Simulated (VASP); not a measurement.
Method: PBE GGA, VASP's PBE PAW potentials (set 64) (plane waves; VASP).

VASP input:

File KPOINTS:
```
Automatic mesh
0
Gamma
1 3 1
0 0 0
```

File POSCAR:
```
Sb2Se3
1
   12.6488700000     0.0000000000     0.0000000000
    0.0000000000     4.0943960000     0.0000000000
    0.0000000000     0.0000000000    11.9853860000
Sb Se
8 12
Direct
  0.1403200000   0.7500000000   0.0380900000
  0.8596800000   0.2500000000   0.9619100000
  0.3596800000   0.2500000000   0.5380900000
  0.6403200000   0.7500000000   0.4619100000
  0.0338100000   0.2500000000   0.3295900000
  0.9661900000   0.7500000000   0.6704100000
  0.4661900000   0.7500000000   0.8295900000
  0.5338100000   0.2500000000   0.1704100000
  0.9483500000   0.7500000000   0.1275300000
  0.0516500000   0.2500000000   0.8724700000
  0.5516500000   0.2500000000   0.6275300000
  0.4483500000   0.7500000000   0.3724700000
  0.2053300000   0.2500000000   0.1921000000
  0.7946700000   0.7500000000   0.8079000000
  0.2946700000   0.7500000000   0.6921000000
  0.7053300000   0.2500000000   0.3079000000
  0.6273500000   0.7500000000   0.0541000000
  0.3726500000   0.2500000000   0.9459000000
  0.8726500000   0.2500000000   0.5541000000
  0.1273500000   0.7500000000   0.4459000000
```

**INCAR**
```
! general
SYSTEM   =  Sb2Se3
PREC     =  Accurate
ENCUT    =  240
LREAL    =  Auto
LASPH    =  .True.

! electronic loop
EDIFF    =  1E-6
NELM     =  100
ALGO     =  Normal
LMAXMIX  =  4

! smearing
ISMEAR   =  0
SIGMA    =  0.01

! functional
GGA      =  PE

! ions
ISIF     =  2

! output
LWAVE    =  .False.
LCHARG   =  .False.
```

POTCAR, in this order: Sb Se (PBE.64 set). Program: vasp_std.

The run wrote:

**OSZICAR**
```
       N       E                     dE             d eps       ncg     rms          rms(c)
DAV:   1     0.446526852964E+03    0.44653E+03   -0.27009E+04   268   0.734E+02
DAV:   2    -0.324481096300E+02   -0.47897E+03   -0.46316E+03   325   0.176E+02
DAV:   3    -0.813334901356E+02   -0.48885E+02   -0.47942E+02   336   0.580E+01
DAV:   4    -0.828223873432E+02   -0.14889E+01   -0.14798E+01   352   0.101E+01
DAV:   5    -0.828656002818E+02   -0.43213E-01   -0.43132E-01   344   0.164E+00    0.115E+01
DAV:   6    -0.801548926980E+02    0.27107E+01   -0.85925E+00   352   0.660E+00    0.763E+00
DAV:   7    -0.801783767734E+02   -0.23484E-01   -0.13674E+00   328   0.291E+00    0.279E+00
DAV:   8    -0.801765839366E+02    0.17928E-02   -0.81836E-02   360   0.862E-01    0.103E+00
DAV:   9    -0.801800912469E+02   -0.35073E-02   -0.15582E-02   352   0.463E-01    0.197E-01
DAV:  10    -0.801807783155E+02   -0.68707E-03   -0.26877E-03   312   0.170E-01    0.112E-01
DAV:  11    -0.801811887087E+02   -0.41039E-03   -0.69117E-04   352   0.750E-02    0.540E-02
DAV:  12    -0.801813810687E+02   -0.19236E-03   -0.21448E-04   312   0.500E-02    0.161E-02
DAV:  13    -0.801814244372E+02   -0.43369E-04   -0.67278E-05   312   0.248E-02    0.971E-03
DAV:  14    -0.801814309127E+02   -0.64754E-05   -0.70547E-06   288   0.810E-03    0.291E-03
DAV:  15    -0.801814325510E+02   -0.16383E-05   -0.23583E-06   248   0.436E-03    0.127E-03
DAV:  16    -0.801814329220E+02   -0.37097E-06   -0.26646E-07   200   0.153E-03
   1 F= -.80181433E+02 E0= -.80181433E+02  d E =-.301584E-42
```

OUTCAR:
```
------------------------ aborting loop because EDIFF is reached ----------------------------------------
  FORCE on cell =-STRESS in cart. coord.  units (eV):
  Direction    XX          YY          ZZ          XY          YZ          ZX
  --------------------------------------------------------------------------------------
  Total       -7.5456029     -7.4871942    -11.9251210      0.0000000      0.0000000      0.0000000
  in kB      -19.4765005    -19.3257377    -30.7807911      0.0000000      0.0000000      0.0000000
  external PRESSURE =     -23.1943431 kB  Pullay stress =       0.0000000 kB
  volume of cell :      620.72
      direct lattice vectors                 reciprocal lattice vectors
    12.648870000  0.000000000  0.000000000     0.079058446  0.000000000  0.000000000
     0.000000000  4.094396000  0.000000000     0.000000000  0.244236268  0.000000000
     0.000000000  0.000000000 11.985386000     0.000000000  0.000000000  0.083434943
 POSITION                                       TOTAL-FORCE (eV/Angst)
 -----------------------------------------------------------------------------------
      1.77489      3.07080      0.45652        -0.246672     -0.000000      0.275878
     10.87398      1.02360     11.52886         0.246672      0.000000     -0.275878
      4.54955      1.02360      6.44922         0.246672     -0.000000      0.275878
      8.09932      3.07080      5.53617        -0.246672      0.000000     -0.275878
      0.42766      1.02360      3.95026         0.418429     -0.000000      0.077286
     12.22121      3.07080      8.03512        -0.418429      0.000000     -0.077286
      5.89678      3.07080      9.94296        -0.418429      0.000000      0.077286
      6.75209      1.02360      2.04243         0.418429      0.000000     -0.077286
     11.99556      3.07080      1.52850         0.143145      0.000000     -0.088545
      0.65331      1.02360     10.45689        -0.143145      0.000000      0.088545
      6.97775      1.02360      7.52119        -0.143145     -0.000000     -0.088545
      5.67112      3.07080      4.46420         0.143145      0.000000      0.088545
      2.59719      1.02360      2.30239        -0.302240      0.000000     -0.223372
     10.05168      3.07080      9.68299         0.302240      0.000000      0.223372
      3.72724      3.07080      8.29509         0.302240     -0.000000     -0.223372
      8.92163      1.02360      3.69030        -0.302240      0.000000      0.223372
      7.93527      3.07080      0.64841        -0.149032      0.000000      0.167577
      4.71360      1.02360     11.33698         0.149032      0.000000     -0.167577
     11.03804      1.02360      6.64110         0.149032      0.000000      0.167577
      1.61083      3.07080      5.34428        -0.149032     -0.000000     -0.167577
 -----------------------------------------------------------------------------------
    total drift:                                0.000000     -0.000000      0.000000
  FREE ENERGIE OF THE ION-ELECTRON SYSTEM (eV)
  ---------------------------------------------------
  free  energy   TOTEN  =       -80.1814329220 eV

  energy  without entropy=      -80.1814329220  energy(sigma->0) =      -80.18143292
```
(Selected blocks of OUTCAR.)

At this cut-off the stress carries a Pulay error, which pulls relaxed volumes low.

The structure comes from a computed database's Sb2Se3 entry; how it stands against other phases isn't given here. The cell was not relaxed at this level. The k-mesh is coarse (spacing up to 0.52 per Å, 2π included), so the numbers may not be converged in it. The run is one of a series of settings (ENCUT = 240 against the base run), some of them coarse on purpose.
